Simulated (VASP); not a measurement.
Method: revPBE GGA, VASP's PBE PAW potentials (set 64) (plane waves; VASP).

A VASP calculation is set up with these files.

File POSCAR:
```
As2Se3
24.3483240
  0.1862792281   0.0000000000   0.0000000000
  0.0000000000   0.4304397707   0.0000000000
 -0.1822371429   0.0000000000   0.5000000000
As Se
8 12
Direct
  0.3803500000   0.1973800000   0.2633700000
  0.6196500000   0.8026200000   0.7366300000
  0.6196500000   0.6973800000   0.2366300000
  0.3803500000   0.3026200000   0.7633700000
  0.1088500000   0.3219000000   0.4849400000
  0.8911500000   0.6781000000   0.5150600000
  0.8911500000   0.8219000000   0.0150600000
  0.1088500000   0.1781000000   0.9849400000
  0.8689100000   0.1242500000   0.4009000000
  0.1310900000   0.8757500000   0.5991000000
  0.1310900000   0.6242500000   0.0991000000
  0.8689100000   0.3757500000   0.9009000000
  0.3143000000   0.4003800000   0.3441800000
  0.6857000000   0.5996200000   0.6558200000
  0.6857000000   0.9003800000   0.1558200000
  0.3143000000   0.0996200000   0.8441800000
  0.5486300000   0.2935900000   0.1195700000
  0.4513700000   0.7064100000   0.8804300000
  0.4513700000   0.7935900000   0.3804300000
  0.5486300000   0.2064100000   0.6195700000
```

KPOINTS:
```
Automatic mesh
0
Gamma
8 8 8
0.5 0.5 0.5
```

INCAR:
```
! general
SYSTEM   =  As2Se3
PREC     =  Accurate
ENCUT    =  210
LREAL    =  Auto
LASPH    =  .TRUE.   ! aspherical one-centre terms

! electronic loop
EDIFF    =  1E-6   ! SCF stop (eV)
NELM     =  100   ! most electronic steps
ALGO     =  Normal   ! blocked Davidson
LMAXMIX  =  4

! smearing
ISMEAR   =  0
SIGMA    =  0.272

! functional
GGA      =  RE   ! revPBE

! ions
ISIF     =  2

! output
LWAVE    =  .FALSE.
LCHARG   =  .FALSE.
```

POTCAR, in this order: As Se (PBE.64 set). Program: vasp_std.

Output of the run:

File OUTCAR:
```
 ion  position               nearest neighbor table
   1  0.380  0.197  0.263-  13 2.43   9 2.44  17 2.46
   2  0.620  0.803  0.737-  14 2.43  10 2.44  18 2.46
   3  0.620  0.697  0.237-  15 2.43  11 2.44  19 2.46
   4  0.380  0.303  0.763-  16 2.43  12 2.44  20 2.46
   5  0.109  0.322  0.485-   9 2.42  13 2.46  20 2.47
   6  0.891  0.678  0.515-  10 2.42  14 2.46  19 2.47
   7  0.891  0.822  0.015-  11 2.42  15 2.46  18 2.47
   8  0.109  0.178  0.985-  12 2.42  16 2.46  17 2.47
   9  0.869  0.124  0.401-   5 2.42   1 2.44
  10  0.131  0.876  0.599-   6 2.42   2 2.44
  11  0.131  0.624  0.099-   7 2.42   3 2.44
  12  0.869  0.376  0.901-   8 2.42   4 2.44
  13  0.314  0.400  0.344-   1 2.43   5 2.46
  14  0.686  0.600  0.656-   2 2.43   6 2.46
  15  0.686  0.900  0.156-   3 2.43   7 2.46
  16  0.314  0.100  0.844-   4 2.43   8 2.46
  17  0.549  0.294  0.120-   1 2.46   8 2.47
  18  0.451  0.706  0.880-   2 2.46   7 2.47
  19  0.451  0.794  0.380-   3 2.46   6 2.47
  20  0.549  0.206  0.620-   4 2.46   5 2.47
  LATTYP: Found a simple monoclinic cell.
 ALAT       =     4.5355870000
 B/A-ratio  =     2.3107233970
 C/A-ratio  =     2.6842302457
 COS(beta)  =    -0.0080839062
 Subroutine PRICEL returns:
 Original cell was already a primitive cell.
 Subroutine GETGRP returns: Found  4 space group operations
The static configuration has the point symmetry S_2 .
 The point group associated with its full space group is C_2h.
The dynamic configuration has the point symmetry S_2 .
 Subroutine INISYM returns: Found  4 space group operations
 Subroutine IBZKPT returns following result:
 Found    128 irreducible k-points:

 Following reciprocal coordinates:
            Coordinates               Weight
  0.062500  0.062500  0.062500      4.000000
  0.187500  0.062500  0.062500      4.000000
  0.312500  0.062500  0.062500      4.000000
  0.437500  0.062500  0.062500      4.000000
 -0.437500  0.062500  0.062500      4.000000
 -0.312500  0.062500  0.062500      4.000000
 -0.187500  0.062500  0.062500      4.000000
 -0.062500  0.062500  0.062500      4.000000
  0.062500  0.187500  0.062500      4.000000
  0.187500  0.187500  0.062500      4.000000
  0.312500  0.187500  0.062500      4.000000
  0.437500  0.187500  0.062500      4.000000
 -0.437500  0.187500  0.062500      4.000000
 -0.312500  0.187500  0.062500      4.000000
 -0.187500  0.187500  0.062500      4.000000
 -0.062500  0.187500  0.062500      4.000000
  0.062500  0.312500  0.062500      4.000000
  0.187500  0.312500  0.062500      4.000000
  0.312500  0.312500  0.062500      4.000000
  0.437500  0.312500  0.062500      4.000000
 -0.437500  0.312500  0.062500      4.000000
 -0.312500  0.312500  0.062500      4.000000
 -0.187500  0.312500  0.062500      4.000000
 -0.062500  0.312500  0.062500      4.000000
  0.062500  0.437500  0.062500      4.000000
  0.187500  0.437500  0.062500      4.000000
  0.312500  0.437500  0.062500      4.000000
  0.437500  0.437500  0.062500      4.000000
 -0.437500  0.437500  0.062500      4.000000
 -0.312500  0.437500  0.062500      4.000000
 -0.187500  0.437500  0.062500      4.000000
 -0.062500  0.437500  0.062500      4.000000
  0.062500  0.062500  0.187500      4.000000
  0.187500  0.062500  0.187500      4.000000
  0.312500  0.062500  0.187500      4.000000
  0.437500  0.062500  0.187500      4.000000
 -0.437500  0.062500  0.187500      4.000000
...
```

OSZICAR:
```
       N       E                     dE             d eps       ncg     rms          rms(c)
DAV:   1     0.418865704333E+03    0.41887E+03   -0.26764E+04 17152   0.673E+02
DAV:   2    -0.367486894541E+02   -0.45561E+03   -0.43947E+03 21546   0.172E+02
DAV:   3    -0.758384948179E+02   -0.39090E+02   -0.38672E+02 19735   0.545E+01
DAV:   4    -0.772597214533E+02   -0.14212E+01   -0.14122E+01 23784   0.934E+00
DAV:   5    -0.772903945882E+02   -0.30673E-01   -0.30619E-01 21142   0.141E+00    0.145E+01
DAV:   6    -0.761667892559E+02    0.11236E+01   -0.32550E+00 22000   0.465E+00    0.946E+00
DAV:   7    -0.761352456253E+02    0.31544E-01   -0.10420E+00 20036   0.280E+00    0.201E+00
DAV:   8    -0.761366381276E+02   -0.13925E-02   -0.63507E-02 23408   0.791E-01    0.568E-01
DAV:   9    -0.761400749674E+02   -0.34368E-02   -0.12806E-02 19884   0.364E-01    0.180E-01
DAV:  10    -0.761411147115E+02   -0.10397E-02   -0.20382E-03 22064   0.140E-01    0.816E-02
DAV:  11    -0.761416220320E+02   -0.50732E-03   -0.57247E-04 19895   0.855E-02    0.320E-02
DAV:  12    -0.761417190379E+02   -0.97006E-04   -0.12985E-04 19968   0.377E-02    0.177E-02
DAV:  13    -0.761417350689E+02   -0.16031E-04   -0.20492E-05 20464   0.154E-02    0.679E-03
DAV:  14    -0.761417395756E+02   -0.45067E-05   -0.79682E-06 20960   0.861E-03    0.208E-03
DAV:  15    -0.761417404171E+02   -0.84149E-06   -0.60809E-07 12744   0.302E-03
   1 F= -.76141740E+02 E0= -.76141730E+02  d E =-.202736E-04
```

File OUTCAR:
```
------------------------ aborting loop because EDIFF is reached ----------------------------------------
  FORCE on cell =-STRESS in cart. coord.  units (eV):
  Direction    XX          YY          ZZ          XY          YZ          ZX
  --------------------------------------------------------------------------------------
  Total        2.5483414      3.6126344      2.4240004      0.0000000      0.0000000      0.0434942
  in kB        7.0552783     10.0018550      6.7110306      0.0000000      0.0000000      0.1204170
  external PRESSURE =       7.9227213 kB  Pullay stress =       0.0000000 kB
  volume of cell :      578.70
      direct lattice vectors                 reciprocal lattice vectors
     4.535587000  0.000000000  0.000000000     0.220478628  0.000000000  0.080358791
     0.000000000 10.480487000  0.000000000     0.000000000  0.095415413  0.000000000
    -4.437169000  0.000000000 12.174162000     0.000000000  0.000000000  0.082141177
 POSITION                                       TOTAL-FORCE (eV/Angst)
 -----------------------------------------------------------------------------------
      0.55649      2.06864      3.20631        -0.107453     -0.037076     -0.016312
     -0.45808      8.41185      8.96785         0.107453      0.037076      0.016312
      1.76051      7.30888      2.88077         0.107453     -0.037076      0.016312
     -1.66209      3.17160      9.29339        -0.107453      0.037076     -0.016312
     -1.65806      3.37367      5.90374        -0.072205      0.043196      0.035000
      1.75648      7.10682      6.27042         0.072205     -0.043196     -0.035000
      3.97506      8.61391      0.18334         0.072205      0.043196     -0.035000
     -3.87665      1.86657     11.99082        -0.072205     -0.043196      0.035000
      2.16216      1.30220      4.88062         0.068020     -0.070169      0.045055
     -2.06374      9.17829      7.29354        -0.068020      0.070169     -0.045055
      0.15485      6.54244      1.20646        -0.068020     -0.070169     -0.045055
     -0.05643      3.93804     10.96770         0.068020      0.070169      0.045055
     -0.10165      4.19618      4.19010         0.049325      0.034658     -0.020024
      0.20007      6.28431      7.98406        -0.049325     -0.034658      0.020024
      2.41865      9.43642      1.89698        -0.049325      0.034658      0.020024
     -2.32023      1.04407     10.27718         0.049325     -0.034658     -0.020024
      1.95781      3.07697      1.45566         0.059822      0.035663     -0.020108
     -1.85939      7.40352     10.71850        -0.059822     -0.035663      0.020108
      0.35920      8.31721      4.63142        -0.059822      0.035663      0.020108
     -0.26078      2.16328      7.54275         0.059822     -0.035663     -0.020108
 -----------------------------------------------------------------------------------
    total drift:                                0.000000     -0.000000      0.000000
  FREE ENERGIE OF THE ION-ELECTRON SYSTEM (eV)
  ---------------------------------------------------
  free  energy   TOTEN  =       -76.1417404171 eV

  energy  without entropy=      -76.1417201435  energy(sigma->0) =      -76.14173028
```
(Selected blocks of OUTCAR.)

At this cut-off the stress carries a Pulay error, which pulls relaxed volumes low.

The structure comes from a computed database's As2Se3 entry, a phase known from measurement. The cell was not relaxed at this level. The run is one of a series of settings (ENCUT = 210, SIGMA = 0.272, KPOINTS 8×8×8 Γ-centred mesh shifted by (0.5, 0.5, 0.5) against the base run), some of them coarse on purpose.
